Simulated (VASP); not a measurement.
Given:

```xyz
4
Lattice="1.5726 -2.7102 0.0000 1.5726 2.7102 0.0000 0.0000 0.0000 5.0400" Properties=species:S:1:pos:R:3 pbc="T T T"
Al     1.5726    -0.9034     2.5206
Al     1.5726     0.9034     0.0006
N      1.5726    -0.9034     4.4447
N      1.5726     0.9034     1.9247
```

The numbers are results of PBE GGA, VASP's PBE PAW potentials (set 64) (plane waves; VASP), not measurements. Run with 600 eV cut-off, 10×10×6 Γ-centred mesh, Gaussian smearing of 0.050 eV, potentials Al N.

**Question.** Give the stress tensor in GPa (positive for a compressed cell).

**Answer.** 
```
-2.65   0.00   0.00
 0.00  -0.98   0.00
 0.00   0.00  -2.55
```
The pressure is its mean diagonal, -2.06 GPa.

The compound is AlN in the wurtzite structure. This cell was strained or had an atom moved on purpose.
